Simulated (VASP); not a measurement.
Output of a VASP run:

File OUTCAR:
```
 ion  position               nearest neighbor table
   1  0.000  0.000  0.000-
   2  0.500  0.500  0.500-   3 2.92   4 2.92   5 2.92   5 2.92   3 2.92   4 2.92
   3  0.500  0.000  0.500-   2 2.92   2 2.92
   4  0.000  0.500  0.500-   2 2.92   2 2.92
   5  0.500  0.500  0.000-   2 2.92   2 2.92
  LATTYP: Found a simple cubic cell.
 ALAT       =     5.8390100000
 Subroutine PRICEL returns:
 Original cell was already a primitive cell.
 Subroutine GETGRP returns: Found 48 space group operations
The static configuration has the point symmetry O_h .
The dynamic configuration has the point symmetry O_h .
 Subroutine INISYM returns: Found 48 space group operations
 Subroutine IBZKPT returns following result:
 Found      4 irreducible k-points:

 Following reciprocal coordinates:
            Coordinates               Weight
  0.000000  0.000000  0.000000      1.000000
  0.333333  0.000000  0.000000      6.000000
  0.333333  0.333333  0.000000     12.000000
  0.333333  0.333333  0.333333      8.000000
   k-points           NKPTS =      4   k-points in BZ     NKDIM =      4   number of bands    NBANDS=     26
   number of dos      NEDOS =    301   number of ions     NIONS =      5
   total plane-waves  NPLWV =  46656
   dimension x,y,z NGX =    36 NGY =   36 NGZ =   36
   dimension x,y,z NGXF=    72 NGYF=   72 NGZF=   72
   ions per type =               1   1   3
   PREC   = accura    normal or accurate (medium, high low for compatibility)
   ISTART =      0    job   : 0-new  1-cont  2-samecut
   ICHARG =      2    charge: 1-file 2-atom 10-const
   ISPIN  =      1    spin polarized calculation?
   LNONCOLLINEAR =      F non collinear calculations
   LSORBIT =      F    spin-orbit coupling
   INIWAV =      1    electr: 0-lowe 1-rand  2-diag
   ENCUT  =  300.0 eV  22.05 Ry    4.70 a.u.   8.25  8.25  8.25*2*pi/ulx,y,z
   NELM   =    100;   NELMIN=  2; NELMDL= -5     # of ELM steps
   EDIFF  = 0.1E-05   stopping-criterion for ELM
   LREAL  =      F    real-space projection
   NLSPLINE    = F    spline interpolate recip. space projectors
   LMAXMIX     =    4 max onsite mixed and CHGCAR
   VOSKOWN=      0    Vosko Wilk Nusair interpolation
   EDIFFG = 0.1E-04   stopping-criterion for IOM
   NSW    =      0    number of steps for IOM
   NBLOCK =      1;   KBLOCK =      1    inner block; outer block
   IBRION =     -1    ionic relax: 0-MD 1-quasi-New 2-CG
   NFREE  =      0    steps in history (QN), initial steepest desc. (CG)
   ISIF   =      2    stress and relaxation
   ISYM   =      2    0-nonsym 1-usesym 2-fastsym
   TEIN   =    0.0    initial temperature
   TEBEG  =    0.0;   TEEND  =   0.0 temperature during run
   SMASS  =  -3.00    Nose mass-parameter (am)
   PSTRESS=    0.0 pullay stress
   NELECT =      44.0000    total number of electrons
   EFERMI =   0.00;   METHOD = LEGACY
   ISMEAR =     0;   SIGMA  =   0.01  broadening in eV -4-tet -1-fermi 0-gaus
   IALGO  =     38    algorithm
   LDIAG  =      T    sub-space diagonalisation (order eigenvalues)
   IMIX   =      4    mixing-type and parameters
     AMIX     =   0.40;   BMIX     =  1.00
     AMIX_MAG =   1.60;   BMIX_MAG =  1.00
     AMIN     =   0.10
   GGA     = CA    functional components
   VOSKOWN =     0    Vosko Wilk Nusair interpolation
   LHFCALC =     F    Hartree Fock is set to
   LHFONE  =     F    Hartree Fock one center treatment
   AEXX    =    0.0000 exact exchange contribution
   IVDW    =     0    specifies the selected vdW correction
   LEPSILON=     F    determine dielectric tensor
   LRPA    =     F    only Hartree local field effects (RPA)
  energy-cutoff  :      300.00
  volume of cell :      199.08
      direct lattice vectors                 reciprocal lattice vectors
     5.839010000  0.000000000  0.000000000     0.171261909  0.000000000  0.000000000
     0.000000000  5.839010000  0.000000000     0.000000000  0.171261909  0.000000000
     0.000000000  0.000000000  5.839010000     0.000000000  0.000000000  0.171261909
 k-point     1 :   0.0000 0.0000 0.0000  plane waves:    2373
 k-point     2 :   0.3333 0.0000 0.0000  plane waves:    2340
 k-point     3 :   0.3333 0.3333 0.0000  plane waves:    2344
...
```

**OSZICAR**
```
       N       E                     dE             d eps       ncg     rms          rms(c)
DAV:   1     0.316736713835E+03    0.31674E+03   -0.14528E+04   216   0.112E+03
DAV:   2     0.190477170380E+02   -0.29769E+03   -0.29207E+03   258   0.277E+02
DAV:   3    -0.173317756076E+02   -0.36379E+02   -0.36260E+02   236   0.115E+02
DAV:   4    -0.183694862505E+02   -0.10377E+01   -0.10354E+01   254   0.238E+01
DAV:   5    -0.183951859677E+02   -0.25700E-01   -0.25688E-01   256   0.336E+00    0.514E+00
DAV:   6    -0.179873205051E+02    0.40787E+00   -0.80587E-01   284   0.489E+00    0.305E+00
DAV:   7    -0.179386307802E+02    0.48690E-01   -0.27553E-01   284   0.236E+00    0.999E-01
DAV:   8    -0.179358464302E+02    0.27843E-02   -0.33594E-02   254   0.136E+00    0.150E-01
DAV:   9    -0.179354355938E+02    0.41084E-03   -0.39411E-03   260   0.401E-01    0.756E-02
DAV:  10    -0.179354002470E+02    0.35347E-04   -0.34540E-04   264   0.104E-01    0.352E-02
DAV:  11    -0.179353914498E+02    0.87972E-05   -0.87983E-05   254   0.549E-02    0.826E-03
DAV:  12    -0.179353910013E+02    0.44850E-06   -0.10756E-05   264   0.208E-02    0.555E-03
DAV:  13    -0.179353910153E+02   -0.13968E-07   -0.40717E-07   128   0.391E-03
   1 F= -.17935391E+02 E0= -.17935391E+02  d E =-.906404E-21
```

**OUTCAR**
```
------------------------ aborting loop because EDIFF is reached ----------------------------------------
  FORCE on cell =-STRESS in cart. coord.  units (eV):
  Direction    XX          YY          ZZ          XY          YZ          ZX
  --------------------------------------------------------------------------------------
  Total       -2.9204256     -2.9204256     -2.9204256     -0.0000000      0.0000000      0.0000000
  in kB      -23.5038539    -23.5038539    -23.5038539     -0.0000000      0.0000000      0.0000000
  external PRESSURE =     -23.5038539 kB  Pullay stress =       0.0000000 kB
  volume of cell :      199.08
      direct lattice vectors                 reciprocal lattice vectors
     5.839010000  0.000000000  0.000000000     0.171261909  0.000000000  0.000000000
     0.000000000  5.839010000  0.000000000     0.000000000  0.171261909  0.000000000
     0.000000000  0.000000000  5.839010000     0.000000000  0.000000000  0.171261909
  FREE ENERGIE OF THE ION-ELECTRON SYSTEM (eV)
  ---------------------------------------------------
  free  energy   TOTEN  =       -17.9353910153 eV

  energy  without entropy=      -17.9353910153  energy(sigma->0) =      -17.93539102
```
(Selected blocks of OUTCAR.)

File POSCAR:
```
CsSnBr3
1
    5.8390100000     0.0000000000     0.0000000000
    0.0000000000     5.8390100000     0.0000000000
    0.0000000000     0.0000000000     5.8390100000
Cs Sn Br
1 1 3
Direct
  0.0000000000   0.0000000000   0.0000000000
  0.5000000000   0.5000000000   0.5000000000
  0.5000000000   0.0000000000   0.5000000000
  0.0000000000   0.5000000000   0.5000000000
  0.5000000000   0.5000000000   0.0000000000
```

### Question
Reconstruct the remaining input files.

### Answer
One answer among several that fit: the input of the run itself, LDA (Ceperley-Alder, Perdew-Zunger), plane waves, VASP's LDA PAW potentials (set 64).

File KPOINTS:
```
Automatic mesh
0
Gamma
3 3 3
0 0 0
```

**INCAR**
```
SYSTEM = CsSnBr3
PREC = Accurate; ENCUT = 300; LREAL = .FALSE.
LASPH = .TRUE.
EDIFF = 1E-6; NELM = 100; ALGO = Normal
LMAXMIX = 4
ISMEAR = 0; SIGMA = 0.01
ISIF = 2
LWAVE = .FALSE.; LCHARG = .FALSE.
```

POTCAR, in this order: Cs_sv Sn_d Br (LDA.64 set). Program: vasp_std.

At this cut-off the stress carries a Pulay error, which pulls relaxed volumes low.

The structure comes from a computed database's CsSnBr3 entry (Pm-3m); how it stands against other phases isn't given here. The cell was not relaxed at this level. The run is one of a series of settings (GGA removed, POTCAR Cs_sv Sn_d Br (LDA.64 set) against the base run), some of them coarse on purpose.
